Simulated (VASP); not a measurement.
# LuBi (Fm-3m) in VASP: further runs, part 3 of 3

VASP 6.6.1.

## 5. Electric field gradients, LDA (29.85 Å³/atom)

This run uses another cell than the first one, of 29.85 Å³/atom.

Input file INCAR:

```
PREC = Accurate ; ENCUT = 520
EDIFF = 1E-8 ; ISMEAR = -1
SIGMA = 0.05 ; LREAL = False
LASPH = True ; NELM = 60
ALGO = Normal ; ISIF = 2
LWAVE = False ; LCHARG = False
GGA = CA ; LEFG = True
NBANDS = 27
```

Input file KPOINTS:

```
regular mesh
0
Gamma
  10 10 10
```

Input file POSCAR:

```
LuBi
1.0
    0.0000000000      3.1019669897      3.1019669897
    3.1019669897      0.0000000000      3.1019669897
    3.1019669897      3.1019669897      0.0000000000
Lu Bi
1 1
Direct
    0.5000000000      0.5000000000      0.5000000000
    0.0000000000      0.0000000000      0.0000000000
```

Potentials or basis: VASP PAW PBE potentials, release 64 (Lu, Bi_d).

Run with:

```sh
cat potpaw_PBE.64/Lu/POTCAR potpaw_PBE.64/Bi_d/POTCAR > POTCAR
mpirun -np 1 vasp_std > vasp.out
```

OUTCAR:

```text
PREC = Accurate
   ENCUT = 520
   EDIFF = 1E-8
   ISMEAR = -1
   LREAL = False
   LASPH = True
   NELM = 60
   ISIF = 2
   GGA = CA

 ion  position               nearest neighbor table
   1  0.500  0.500  0.500-   2 3.10   2 3.10   2 3.10   2 3.10   2 3.10   2 3.10
   2  0.000  0.000  0.000-   1 3.10   1 3.10   1 3.10   1 3.10   1 3.10   1 3.10

  LATTYP: Found a face centered cubic cell.
 ALAT       =     6.2039339794

  Lattice vectors:

 A1 = (   0.0000000000,   3.1019669897,   3.1019669897)
 A2 = (   3.1019669897,   0.0000000000,   3.1019669897)
 A3 = (   3.1019669897,   3.1019669897,   0.0000000000)

Analysis of symmetry for initial positions (statically):
=====================================================================
 Subroutine PRICEL returns:
 Original cell was already a primitive cell.

 Routine SETGRP: Setting up the symmetry group for a
 face centered cubic supercell.

 Subroutine GETGRP returns: Found 48 space group operations
 (whereof 48 operations were pure point group operations)
 out of a pool of 48 trial point group operations.

The static configuration has the point symmetry O_h .

Analysis of symmetry for dynamics (positions and initial velocities):
=====================================================================
 Subroutine PRICEL returns:
 Original cell was already a primitive cell.

 Routine SETGRP: Setting up the symmetry group for a
 face centered cubic supercell.

 Subroutine GETGRP returns: Found 48 space group operations
 (whereof 48 operations were pure point group operations)
 out of a pool of 48 trial point group operations.

The dynamic configuration has the point symmetry O_h .

 Subroutine INISYM returns: Found 48 space group operations
 (whereof 48 operations are pure point group operations),
 and found     1 'primitive' translations

----------------------------------------------------------------------------------------

                                     Primitive cell

  volume of cell :      59.6955

  direct lattice vectors                    reciprocal lattice vectors
     0.000000000  3.101966990  3.101966990    -0.161188047  0.161188047  0.161188047
     3.101966990  0.000000000  3.101966990     0.161188047 -0.161188047  0.161188047
     3.101966990  3.101966990  0.000000000     0.161188047  0.161188047 -0.161188047

  length of vectors
     4.386843787  4.386843787  4.386843787     0.279185886  0.279185886  0.279185886

  position of ions in fractional coordinates (direct lattice)
     0.500000000  0.500000000  0.500000000
     0.000000000  0.000000000  0.000000000

  ion indices of the primitive-cell ions
   primitive index   ion index
                 1           1
                 2           2

----------------------------------------------------------------------------------------

 KPOINTS: regular mesh
[... 70 lines left out ...]
   EDIFFG = 0.1E-06   stopping-criterion for IOM
   NSW    =      0    number of steps for IOM
   IBRION =     -1    ionic relax: 0-MD 1-quasi-New 2-CG
   NFREE  =      0    steps in history (QN), initial steepest desc. (CG)
   ISIF   =      2    stress and relaxation
   ISYM   =      2    0-nonsym 1-usesym 2-fastsym
   POTIM  = 0.5000    time-step for ionic-motion
   TEBEG  =    0.0;   TEEND  =   0.0 temperature during run
   PSTRESS=    0.0 pullay stress
   NELECT =      40.0000    total number of electrons
   NUPDOWN=      -1.0000    fix difference up-down
   EMIN   =  10.00;   EMAX   =-10.00  energy-range for DOS
   EFERMI =   0.00;   METHOD = LEGACY
   ISMEAR =    -1;   SIGMA  =   0.05  broadening in eV -4-tet -1-fermi 0-gaus
   EFERMI_NEDOS =   21; number of points for ismear=-14 and -15
   IALGO  =     38    algorithm
   IMIX   =      4    mixing-type and parameters
     AMIX     =   0.40;   BMIX     =  1.00
     AMIX_MAG =   1.60;   BMIX_MAG =  1.00
  volume/ion in A,a.u.               =      29.85       201.42
  Fermi-wavevector in a.u.,A,eV,Ry     =   1.432565  2.707155 27.922453  2.052242
  Thomas-Fermi vector in A             =   2.552179
   LORBIT       =      0    0 simple, 1 ext, 2 COOP (PROOUT), +10 PAW based schemes
   GGA     = CA    functional components
   LHFCALC =     F    Hartree Fock is set to
   AEXX    =    0.0000 exact exchange contribution
   IVDW    =     0    specifies the selected vdW correction
   LEPSILON=     F    determine dielectric tensor
   LRPA    =     F    only Hartree local field effects (RPA)
 non-spin polarized calculation
  energy-cutoff  :      520.00
  volume of cell :       59.70
 maximum number of plane-waves:      1639
 NGX is ok and might be reduce to    36
   NGX = 17   NGY = 17   NGZ = 17

 number of electron      40.0000003 magnetization

 Free energy of the ion-electron system (eV)
  ---------------------------------------------------
  ext. energy  EPLUGINS =         0.00000000
  ---------------------------------------------------
  free energy    TOTEN  =       -11.33184882 eV

  energy without entropy =      -11.32859650  energy(sigma->0) =      -11.33022266

 E-fermi :   4.9174     XC(G=0): -10.6641

 val. band max:        4.9073908788   @ k =   0.5000   0.4000   0.0000
 cond. band min:       5.0115316819   @ k =   0.1000   0.1000   0.0000
 fundamental gap:      0.1041408031
 Fermi energy:         4.9174304193

 k-point     1 :       0.0000    0.0000    0.0000
  band No.  band energies     occupation
      1     -51.7487      2.00000
      2     -22.5846      2.00000
      3     -22.5846      2.00000
      4     -22.5846      2.00000
      5     -17.1500      2.00000
      6     -17.1500      2.00000
[... 709 lines left out ...]
     26       9.2130      0.00000
     27      13.5879      0.00000

 [... further k-points ...]

------------------------ aborting loop because EDIFF is reached ----------------------------------------

  FORCE on cell =-STRESS in cart. coord.  units (eV):
  Direction    XX          YY          ZZ          XY          YZ          ZX
  --------------------------------------------------------------------------------------
  -------------------------------------------------------------------------------------
  Total       -1.4295525     -1.4295525     -1.4295525      0.0000000      0.0000000     -0.0000000
  in kB      -38.3680026    -38.3680026    -38.3680026      0.0000000      0.0000000     -0.0000000
  external PRESSURE =     -38.3680026 kB  Pullay stress =       0.0000000 kB

 VOLUME and BASIS-vectors are now :
 -----------------------------------------------------------------------------
  energy-cutoff  :      520.00
  volume of cell :       59.70
      direct lattice vectors                 reciprocal lattice vectors
     0.000000000  3.101966990  3.101966990    -0.161188047  0.161188047  0.161188047
     3.101966990  0.000000000  3.101966990     0.161188047 -0.161188047  0.161188047
     3.101966990  3.101966990  0.000000000     0.161188047  0.161188047 -0.161188047

 POSITION                                       TOTAL-FORCE (eV/Angst)
 -----------------------------------------------------------------------------------
      3.10197      3.10197      3.10197         0.000000     -0.000000      0.000000
      0.00000      0.00000      0.00000        -0.000000      0.000000     -0.000000
 -----------------------------------------------------------------------------------
    total drift:                                0.000000      0.000000      0.000000

  FREE ENERGIE OF THE ION-ELECTRON SYSTEM (eV)
  ---------------------------------------------------
  free  energy   TOTEN  =       -11.3318488172 eV

  energy  without entropy=      -11.3285965011  energy(sigma->0) =      -11.33022266

 Electric field gradients (V/A^2)
---------------------------------------------------------------------
 ion       V_xx      V_yy      V_zz      V_xy      V_xz      V_yz
---------------------------------------------------------------------
   1       0.000     0.000    -0.000    -0.000    -0.000    -0.000
   2       0.000     0.000     0.000    -0.001    -0.001    -0.001
---------------------------------------------------------------------

 Electric field gradients after diagonalization (V/A^2)
 (convention: |V_zz| > |V_xx| > |V_yy|)
----------------------------------------------------------------------
 ion       V_xx      V_yy      V_zz     asymmetry (V_yy - V_xx)/ V_zz
----------------------------------------------------------------------
   1       0.000     0.000    -0.000       0.000
   2       0.001     0.001    -0.002       0.000
----------------------------------------------------------------------

           NMR quadrupolar parameters

 Cq : quadrupolar parameter    Cq=e*Q*V_zz/h
 eta: asymmetry parameters     (V_yy - V_xx)/ V_zz
 Q  : nuclear electric quadrupole moment in mb (millibarn)
----------------------------------------------------------------------
 ion       Cq(MHz)       eta       Q (mb)
----------------------------------------------------------------------
   1      -0.000       0.000       1.000
   2      -0.000       0.000       1.000
----------------------------------------------------------------------
```

OSZICAR:

```text
N       E                     dE             d eps       ncg     rms          rms(c)
DAV:   1     0.287913943539E+03    0.28791E+03   -0.17738E+04  3366   0.441E+03
DAV:   2     0.215002873232E+02   -0.26641E+03   -0.26126E+03  2669   0.587E+02
DAV:   3    -0.900231167891E+01   -0.30503E+02   -0.30212E+02  3087   0.144E+02
DAV:   4    -0.115717045729E+02   -0.25694E+01   -0.25445E+01  4510   0.312E+01
DAV:   5    -0.116532436081E+02   -0.81539E-01   -0.81461E-01  3351   0.472E+00    0.586E+00
DAV:   6    -0.113819120710E+02    0.27133E+00   -0.65250E-01  3757   0.170E+01    0.288E+00
DAV:   7    -0.113338777796E+02    0.48034E-01   -0.25839E-01  4053   0.378E+00    0.534E-01
DAV:   8    -0.113318019870E+02    0.20758E-02   -0.20099E-02  3779   0.171E+00    0.166E-01
DAV:   9    -0.113318330719E+02   -0.31085E-04   -0.11953E-03  3627   0.369E-01    0.666E-02
DAV:  10    -0.113318510911E+02   -0.18019E-04   -0.33017E-04  3816   0.201E-01    0.156E-02
DAV:  11    -0.113318515392E+02   -0.44814E-06   -0.42699E-05  3750   0.643E-02    0.227E-02
DAV:  12    -0.113318486679E+02    0.28713E-05   -0.15178E-05  3200   0.523E-02    0.257E-03
DAV:  13    -0.113318488153E+02   -0.14739E-06   -0.14954E-06  3660   0.763E-03    0.290E-04
DAV:  14    -0.113318488172E+02   -0.18445E-08   -0.38849E-08  3029   0.143E-03
   1 F= -.11331849E+02 E0= -.11330223E+02  d E =-.325232E-02
```

stdout:

```text
POSCAR found type information on POSCAR LuBi
 POSCAR found :  2 types and       2 ions
 scaLAPACK will be used
 -----------------------------------------------------------------------------
|                                                                             |
|                                                                             |
|     You enforced a specific xc type in the INCAR file but a different       |
|     I HOPE YOU KNOW WHAT YOU ARE DOING!                                     |
|                                                                             |
 -----------------------------------------------------------------------------

 LDA part: xc-table for (Slater(with rela. corr.)+CA(PZ))
 , standard interpolation
 POSCAR, INCAR and KPOINTS ok, starting setup
 FFT: planning ... GRIDC
 FFT: planning ... GRID_SOFT
 FFT: planning ... GRID
 WAVECAR not read
 entering main loop
ion   1

ion   2
```

Run time: 42 s. Hardware: 1 thread of AMD EPYC 9R45 (Zen 5), shared host; peak memory 0.2 GiB.

Results:

| Quantity | Value |
| --- | --- |
| Free energy | -11.3318 eV |
| Pressure | -3.8 GPa |
| Band gap on the k mesh | zero (bands 20 and 21 overlap by 1.31 eV) |
| Largest electric field gradient by atom | under 0.05 V/Å² on every atom |

Caveat: the cell stands under tension; the PAW data sets were made with another functional, which shifts forces and pressure a little; spin-orbit coupling is left out, which moves the levels of the heavy elements.

## 6. The runs side by side

| cell | gap on the mesh (eV) | pressure (GPa) |
| --- | --- | --- |
| a = 3.232 Å, angles 60.0°, 2 atoms | none | 348.5 |
| a = 3.362 Å, angles 60.0°, 2 atoms | none | 231.5 |
| a = 4.235 Å, angles 60.0°, 2 atoms | none | 2.8 |
| a = 4.387 Å, angles 60.0°, 2 atoms | none | -3.8 |

Alike in all rows: task electric field gradients; level LDA; potentials or basis VASP PAW PBE potentials, release 64 (Lu, Bi_d); no spin polarisation; k mesh 10 × 10 × 10; cutoff (eV) 520; smearing fermi-dirac 0.05 eV.

Caveats: the PAW data sets were made with another functional, which shifts forces and pressure a little; spin-orbit coupling is left out, which moves the levels of the heavy elements; the cell stands under pressure (at least some runs); the cell stands under tension (at least some runs).

Absolute energies hang on the potentials; compare differences alone.

The gap in the log of VASP goes by the Fermi energy; the results here count the filled bands.